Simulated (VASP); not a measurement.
Data:

```xyz
6
Lattice="3.2755 0.0000 0.0000 -1.6378 2.8367 0.0000 0.0000 0.0000 12.7052" Properties=species:S:1:pos:R:3 pbc="T T T"
Se     0.0000     1.8911     7.8526
Se     1.6378     0.9456     1.5000
Se     0.0000     1.8911    11.2051
Se     1.6378     0.9456     4.8526
Mo     0.0000     1.8911     3.1763
Mo     1.6378     0.9456     9.5289
```

All values below come from PBE GGA with D3 dispersion (Becke-Johnson damping), VASP's PBE PAW potentials (set 64) (plane waves; VASP). Settings: 400 eV cut-off, 18×18×4 Γ-centred mesh, Gaussian smearing of 0.010 eV, potentials Se Mo_sv.

**Question.** Give the direction-averaged independent-particle dielectric function (no local fields, no excitons; fine structure carries the noise of the k-mesh).

**Answer.** 
```tsv
ħω (eV)	ε₁	ε₂
0.00	16.07	0.00
0.50	16.49	0.00
1.10	18.57	0.00
1.70	24.00	5.55
2.30	20.09	17.63
2.90	9.96	18.98
3.40	8.26	11.95
4.00	4.94	19.19
4.60	1.36	17.56
5.20	-4.23	14.27
5.80	-3.68	7.92
6.40	-2.38	6.67
6.90	-1.62	4.90
7.50	-0.96	3.55
8.10	1.05	4.49
8.70	0.44	4.71
9.30	-0.05	5.79
9.90	-0.73	5.40
10.40	-1.37	5.34
11.00	-2.13	4.47
11.60	-2.27	3.62
12.20	-1.97	2.05
12.80	-1.66	2.18
13.40	-1.36	1.75
```
ε₂ peaks at 2.6 eV (height 23.2), 3.9 eV (height 20.1), 4.3 eV (height 18.3), 9.6 eV (height 6.3); ε₁(0) averages 16.07, so the electronic refractive index below the gap tends to √16.07 = 4.01.

The structure comes from a measured MoSe2 entry (P6_3/mmc) of the Crystallography Open Database, whose conditions weren't checked. It was relaxed first.
